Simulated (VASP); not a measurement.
# YHg2 (P6/mmm) in VASP: single point with PBEsol

Aim: the single point of YHg2 with PBEsol.

All numbers are computed with VASP 6.6.1; they aren't measurements. Logs are shortened: lines on timing, memory, paths and dates and some standing lists are left out, and cuts for length are marked.

## Step 1: The cell of the first run

The structure is hexagonal, space group P6/mmm (No. 191). Conventional cell: a = 4.832 Å, b = 4.832 Å, c = 3.417 Å, α = 90.00°, β = 90.00°, γ = 120.00°. Within 4.3 Å of Y (site symmetry 6/mmm) lie 12 Hg at 3.27 Å and 2 Y at 3.42 Å. Within 3.7 Å of Hg (site symmetry -6m2) lie 5 Hg at 2.79 to 3.42 Å and 6 Y at 3.27 Å.

## Step 2: Single point, PBEsol

INCAR reads:

```
SYSTEM = YHg2
ALGO = Normal
EDIFF = 1E-6
ENCUT = 500
GGA = PS
GGA_COMPAT = .FALSE.
ISIF = 2
ISMEAR = 0
LASPH = .TRUE.
LCHARG = .FALSE.
LREAL = .FALSE.
LWAVE = .FALSE.
NBANDS = 32
NELM = 120
PREC = Accurate
SIGMA = 0.05
```

KPOINTS reads:

```
k-points
0
G
  10 10 8
  0 0 0
```

POSCAR reads:

```
YHg2
1.0
    4.8317107820     -0.0000000001      0.0000000000
   -2.4158553909      4.1843842810      0.0000000000
    0.0000000000      0.0000000000      3.4173061330
Y Hg
1 2
Direct
    0.0000000000      0.0000000000      0.0000000000
    0.3333333333      0.6666666667      0.5000000000
    0.6666666667      0.3333333333      0.5000000000
```

Potentials or basis: VASP PAW PBE potentials, release 64 (Y_sv, Hg_sv_GW).

The run is started by

```sh
> cat potpaw_PBE.64/Y_sv/POTCAR potpaw_PBE.64/Hg_sv_GW/POTCAR > POTCAR
> mpirun -np 1 vasp_std > vasp.out
```

OUTCAR:

```text
SYSTEM = YHg2
   EDIFF = 1E-6
   ENCUT = 500
   GGA = PS
   ISIF = 2
   ISMEAR = 0
   LASPH = .TRUE.
   LREAL = .FALSE.
   NELM = 120
   PREC = Accurate

 ion  position               nearest neighbor table
   1  0.000  0.000  0.000-   2 3.27   3 3.27   2 3.27   3 3.27   2 3.27   2 3.27   3 3.27   3 3.27
                             3 3.27   3 3.27   2 3.27   2 3.27
   2  0.333  0.667  0.500-   3 2.79   3 2.79   3 2.79   1 3.27   1 3.27   1 3.27   1 3.27   1 3.27
                             1 3.27
   3  0.667  0.333  0.500-   2 2.79   2 2.79   2 2.79   1 3.27   1 3.27   1 3.27   1 3.27   1 3.27
                             1 3.27

  LATTYP: Found a hexagonal cell.
 ALAT       =     4.8317107820
 C/A-ratio  =     0.7072662846

  Lattice vectors:

 A1 = (   4.8317107820,  -0.0000000001,   0.0000000000)
 A2 = (  -2.4158553909,   4.1843842810,   0.0000000000)
 A3 = (   0.0000000000,   0.0000000000,   3.4173061330)

Analysis of symmetry for initial positions (statically):
=====================================================================
 Subroutine PRICEL returns:
 Original cell was already a primitive cell.

 Routine SETGRP: Setting up the symmetry group for a
 hexagonal supercell.

 Subroutine GETGRP returns: Found 24 space group operations
 (whereof 24 operations were pure point group operations)
 out of a pool of 24 trial point group operations.

The static configuration has the point symmetry D_6h.

Analysis of symmetry for dynamics (positions and initial velocities):
=====================================================================
 Subroutine PRICEL returns:
 Original cell was already a primitive cell.

 Routine SETGRP: Setting up the symmetry group for a
 hexagonal supercell.

 Subroutine GETGRP returns: Found 24 space group operations
 (whereof 24 operations were pure point group operations)
 out of a pool of 24 trial point group operations.

The dynamic configuration has the point symmetry D_6h.

 Subroutine INISYM returns: Found 24 space group operations
 (whereof 24 operations are pure point group operations),
 and found     1 'primitive' translations

----------------------------------------------------------------------------------------

                                     Primitive cell

  volume of cell :      69.0902
[... 86 lines left out ...]
   LNONCOLLINEAR =      F non collinear calculations
   LSORBIT =      F    spin-orbit coupling
   LASPH  =      T    aspherical Exc in radial PAW
   ENCUT  =  500.0 eV  36.75 Ry    6.06 a.u.   8.81  8.81  6.23*2*pi/ulx,y,z
   NELM   =    120;   NELMIN=  2; NELMDL= -5     # of ELM steps
   EDIFF  = 0.1E-05   stopping-criterion for ELM
   LREAL  =      F    real-space projection
   EDIFFG = 0.1E-04   stopping-criterion for IOM
   NSW    =      0    number of steps for IOM
   IBRION =     -1    ionic relax: 0-MD 1-quasi-New 2-CG
   NFREE  =      0    steps in history (QN), initial steepest desc. (CG)
   ISIF   =      2    stress and relaxation
   ISYM   =      2    0-nonsym 1-usesym 2-fastsym
   POTIM  = 0.5000    time-step for ionic-motion
   TEBEG  =    0.0;   TEEND  =   0.0 temperature during run
   PSTRESS=    0.0 pullay stress
   NELECT =      51.0000    total number of electrons
   NUPDOWN=      -1.0000    fix difference up-down
   EMIN   =  10.00;   EMAX   =-10.00  energy-range for DOS
   EFERMI =   0.00;   METHOD = LEGACY
   ISMEAR =     0;   SIGMA  =   0.05  broadening in eV -4-tet -1-fermi 0-gaus
   EFERMI_NEDOS =   21; number of points for ismear=-14 and -15
   IALGO  =     38    algorithm
   IMIX   =      4    mixing-type and parameters
     AMIX     =   0.40;   BMIX     =  1.00
     AMIX_MAG =   1.60;   BMIX_MAG =  1.00
  volume/ion in A,a.u.               =      23.03       155.41
  Fermi-wavevector in a.u.,A,eV,Ry     =   1.479538  2.795921 29.783594  2.189032
  Thomas-Fermi vector in A             =   2.593683
   LORBIT       =      0    0 simple, 1 ext, 2 COOP (PROOUT), +10 PAW based schemes
   GGA     = PS    functional components
   LHFCALC =     F    Hartree Fock is set to
   AEXX    =    0.0000 exact exchange contribution
   IVDW    =     0    specifies the selected vdW correction
   LEPSILON=     F    determine dielectric tensor
   LRPA    =     F    only Hartree local field effects (RPA)
 non-spin polarized calculation
 Gauss-broadening in eV      SIGMA  =   0.05
  energy-cutoff  :      500.00
  volume of cell :       69.09
 maximum number of plane-waves:      1776
 NGX is ok and might be reduce to    36
   NGX = 17   NGY = 17   NGZ = 13

 number of electron      51.0000016 magnetization

 Free energy of the ion-electron system (eV)
  ---------------------------------------------------
  ext. energy  EPLUGINS =         0.00000000
  ---------------------------------------------------
  free energy    TOTEN  =        -9.61691592 eV

  energy without entropy =       -9.61437833  energy(sigma->0) =       -9.61564713

 E-fermi :   6.2530     XC(G=0): -11.4822

 val. band max:        6.2413099471   @ k =   0.4000   0.2000   0.3750
 cond. band min:       6.2758854984   @ k =   0.3000   0.1000   0.0000
 fundamental gap:      0.0345755513
 Fermi energy:         6.2529532842

 k-point     1 :       0.0000    0.0000    0.0000
  band No.  band energies     occupation
      1    -109.4456      2.00000
      2    -109.4393      2.00000
      3     -57.7619      2.00000
      4     -57.7619      2.00000
      5     -57.6863      2.00000
      6     -57.6794      2.00000
[... 829 lines left out ...]
     31      11.2165      0.00000
     32      13.6712      0.00000

 [... further k-points ...]

------------------------ aborting loop because EDIFF is reached ----------------------------------------

  FORCE on cell =-STRESS in cart. coord.  units (eV):
  Direction    XX          YY          ZZ          XY          YZ          ZX
  --------------------------------------------------------------------------------------
  -------------------------------------------------------------------------------------
  Total       -0.3755706     -0.3755706     -0.4004972     -0.0000000      0.0000000     -0.0000000
  in kB       -8.7093509     -8.7093509     -9.2873898     -0.0000000      0.0000000     -0.0000000
  external PRESSURE =      -8.9020306 kB  Pullay stress =       0.0000000 kB

 VOLUME and BASIS-vectors are now :
 -----------------------------------------------------------------------------
  energy-cutoff  :      500.00
  volume of cell :       69.09
      direct lattice vectors                 reciprocal lattice vectors
     4.831710782 -0.000000000  0.000000000     0.206966030  0.119491893  0.000000000
    -2.415855391  4.184384281  0.000000000     0.000000000  0.238983787  0.000000000
     0.000000000  0.000000000  3.417306133     0.000000000  0.000000000  0.292628158

 POSITION                                       TOTAL-FORCE (eV/Angst)
 -----------------------------------------------------------------------------------
      0.00000      0.00000      0.00000         0.000000      0.000000      0.000000
     -0.00000      2.78959      1.70865         0.000000      0.000000     -0.000000
      2.41586      1.39479      1.70865        -0.000000     -0.000000      0.000000
 -----------------------------------------------------------------------------------
    total drift:                                0.000000      0.000000     -0.000000

  FREE ENERGIE OF THE ION-ELECTRON SYSTEM (eV)
  ---------------------------------------------------
  free  energy   TOTEN  =        -9.6169159242 eV

  energy  without entropy=       -9.6143783281  energy(sigma->0) =       -9.61564713
```

It took 58 s on 1 thread of Intel Xeon 6975P-C (Granite Rapids), shared host; peak memory 0.3 GiB.

Results:

* Free energy: -9.6169 eV
* Pressure: -0.9 GPa
* Band gap on the k mesh: zero (an odd number of electrons rules out a gap without spin polarisation)

Levels at points of the mesh, in eV from the Fermi level:
```
           k point  band 21  band 22  band 23  band 24  band 25  band 26  band 27  band 28  band 29  band 30
(0.00, 0.00, 0.00)    -7.36    -6.78    -6.78    -1.02    -1.02    -0.25     0.29     3.47     3.47     4.51
(0.50, 0.00, 0.00)    -6.63    -6.59    -5.92    -5.47    -0.71    -0.52     1.49     1.98     2.52     3.57
(0.00, 0.00, 0.50)    -6.99    -6.26    -4.99    -3.58     0.96     0.96     2.40     2.40     2.85     3.22
(0.50, 0.00, 0.50)    -6.50    -6.25    -4.49    -3.00    -1.47    -0.85    -0.83     2.78     2.94     3.87
```

Caveat: the PAW data sets were made with another functional, which shifts forces and pressure a little; spin-orbit coupling is left out, which moves the levels of the heavy elements.
